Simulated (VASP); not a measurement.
BAs (zinc blende) is relaxed at rising pressure, each step from the one before. Symmetry mostly holds the structure type, and other phases were not tried. The k-mesh is the same at every pressure.

Consider the following.

```yaml
crystal:
  lattice:
    - [0.00000, 2.38880, 2.38880]
    - [2.38880, 0.00000, 2.38880]
    - [2.38880, 2.38880, 0.00000]
  atoms:
    - { symbol: B, position: [0.00000, 0.00000, 0.00000] }
    - { symbol: As, position: [0.25000, 0.25000, 0.25000] }
```

These are PBEsol GGA, VASP's PBE PAW potentials (set 64) (plane waves; VASP) values and carry that method's errors. Numerical set-up: 620 eV cut-off, 10×10×10 Γ-centred mesh, Gaussian smearing of 0.050 eV, potentials B As.

```csv
P (GPa),V (Å³/atom),H − H(0) (eV/atom),space group,k-mesh
0,13.63,0.000,F-43m,10×10×10
5,13.19,0.418,F-43m,10×10×10
10,12.81,0.824,F-43m,10×10×10
20,12.19,1.603,F-43m,10×10×10
30,11.68,2.347,F-43m,10×10×10
```

Pressures at which the relaxation failed are left out.

The compound is BAs in the zinc blende structure.
